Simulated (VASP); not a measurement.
Level of theory: LDA (Ceperley-Alder, Perdew-Zunger), VASP's LDA PAW potentials (set 64) (plane waves; VASP).

VASP input:

### KPOINTS
```
Automatic mesh
0
Gamma
9 9 6
0 0 0
```

### INCAR
```
# general
SYSTEM  = PtS2
PREC    = Accurate
ENCUT   = 400
LREAL   = .False.
LASPH   = .True.

# electronic loop
EDIFF   = 1E-6
NELM    = 100
ALGO    = Normal
LMAXMIX = 6

# smearing
ISMEAR  = 1
SIGMA   = 0.1

# ions
IBRION  = 2
NSW     = 60
ISIF    = 3
EDIFFG  = -0.02

# output
LWAVE   = .False.
LCHARG  = .False.
```

### POSCAR
```
PtS2
1
    1.7797319759    -3.0825862777     0.0000000000
    1.7797319759     3.0825862777     0.0000000000
    0.0000000000    -0.0000000000     4.5477231776
Pt S
1 2
Direct
  0.0000000000   0.0000000000   0.0000000000
  0.3333330000   0.6666670000   0.2617279263
  0.6666670000   0.3333330000   0.7382720737
```

POTCAR, in this order: Pt S (LDA.64 set). Program: vasp_std.

What VASP printed:

File OSZICAR:
```
       N       E                     dE             d eps       ncg     rms          rms(c)
DAV:   1     0.930719759938E+02    0.93072E+02   -0.91892E+03  1924   0.106E+03
DAV:   2    -0.158457601457E+02   -0.10892E+03   -0.10659E+03  2420   0.225E+02
DAV:   3    -0.194836552368E+02   -0.36379E+01   -0.36240E+01  2322   0.455E+01
DAV:   4    -0.195178414311E+02   -0.34186E-01   -0.34182E-01  2462   0.483E+00
DAV:   5    -0.195183955216E+02   -0.55409E-03   -0.55408E-03  2392   0.574E-01    0.195E+01
DAV:   6    -0.184839164684E+02    0.10345E+01   -0.75400E+00  1888   0.279E+01    0.126E+01
DAV:   7    -0.182529116122E+02    0.23100E+00   -0.13553E+00  1860   0.128E+01    0.584E+00
DAV:   8    -0.182179563263E+02    0.34955E-01   -0.85060E-02  2217   0.231E+00    0.128E+00
DAV:   9    -0.182131027429E+02    0.48536E-02   -0.11103E-02  2217   0.115E+00    0.248E-01
DAV:  10    -0.182131180658E+02   -0.15323E-04   -0.15055E-03  2252   0.294E-01    0.819E-02
DAV:  11    -0.182131223152E+02   -0.42494E-05   -0.52185E-05  2399   0.708E-02    0.384E-02
DAV:  12    -0.182131209739E+02    0.13413E-05   -0.60933E-06  2179   0.263E-02    0.884E-03
DAV:  13    -0.182131207656E+02    0.20831E-06   -0.10215E-06  1168   0.913E-03
   1 F= -.18213121E+02 E0= -.18213307E+02  d E =-.182131E+02
       N       E                     dE             d eps       ncg     rms          rms(c)
DAV:   1    -0.182133688711E+02   -0.24790E-03   -0.65467E-03  1923   0.654E-01    0.918E-02
DAV:   2    -0.182131953282E+02    0.17354E-03   -0.10085E-03  2133   0.325E-01    0.689E-02
DAV:   3    -0.182131696782E+02    0.25650E-04   -0.96626E-05  2119   0.101E-01    0.262E-02
DAV:   4    -0.182131625322E+02    0.71459E-05   -0.29734E-05  2091   0.343E-02    0.111E-02
DAV:   5    -0.182131620784E+02    0.45383E-06   -0.14535E-06  1301   0.126E-02
   2 F= -.18213162E+02 E0= -.18213348E+02  d E =-.413128E-04
```

OUTCAR:
```
------------------------ aborting loop because EDIFF is reached ----------------------------------------
  FORCE on cell =-STRESS in cart. coord.  units (eV):
  Direction    XX          YY          ZZ          XY          YZ          ZX
  --------------------------------------------------------------------------------------
  Total        0.0551461      0.0551461      0.0090733      0.0000000      0.0000000      0.0000000
  in kB        1.7721632      1.7721633      0.2915770      0.0000000      0.0000000      0.0000000
  external PRESSURE =       1.2786345 kB  Pullay stress =       0.0000000 kB
  volume of cell :       49.86
      direct lattice vectors                 reciprocal lattice vectors
     1.779780387 -3.082670128 -0.000000000     0.280933537 -0.162197050 -0.000000000
     1.779780387  3.082670128  0.000000000     0.280933537  0.162197050  0.000000000
    -0.000000000 -0.000000000  4.543581019     0.000000000 -0.000000000  0.220090716
 POSITION                                       TOTAL-FORCE (eV/Angst)
 -----------------------------------------------------------------------------------
      1.77978      3.08267      0.00000         0.000000     -0.000000      0.000000
      1.77978      1.02756      1.18819        -0.000000     -0.000000      0.004204
      1.77978     -1.02756      3.35539         0.000000      0.000000     -0.004204
 -----------------------------------------------------------------------------------
    total drift:                                0.000000     -0.000000      0.000000
  FREE ENERGIE OF THE ION-ELECTRON SYSTEM (eV)
  ---------------------------------------------------
  free  energy   TOTEN  =       -18.2131620784 eV

  energy  without entropy=      -18.2137184461  energy(sigma->0) =      -18.21334753

 reached required accuracy - stopping structural energy minimisation
```
(Selected blocks of OUTCAR.)

CONTCAR:
```
PtS2
   1.00000000000000
     1.7797803867706035   -3.0826701277933655   -0.0000000000000000
     1.7797803867706035    3.0826701277933655    0.0000000000000000
    -0.0000000000000000   -0.0000000000000000    4.5435810187196362
  Pt              S
     1     2
Direct
     0.0000000000000000    1.0000000000000000    0.0000000000000000
     0.3333330000000032    0.6666669999999968    0.2615105611239863
     0.6666669999999968    0.3333330000000032    0.7384894388760137
```

The compound is PtS2 in the 1T layered structure. This run relaxes it. Symmetry was kept, so distortions that lower it aren't found. The start is the result of an earlier pass.
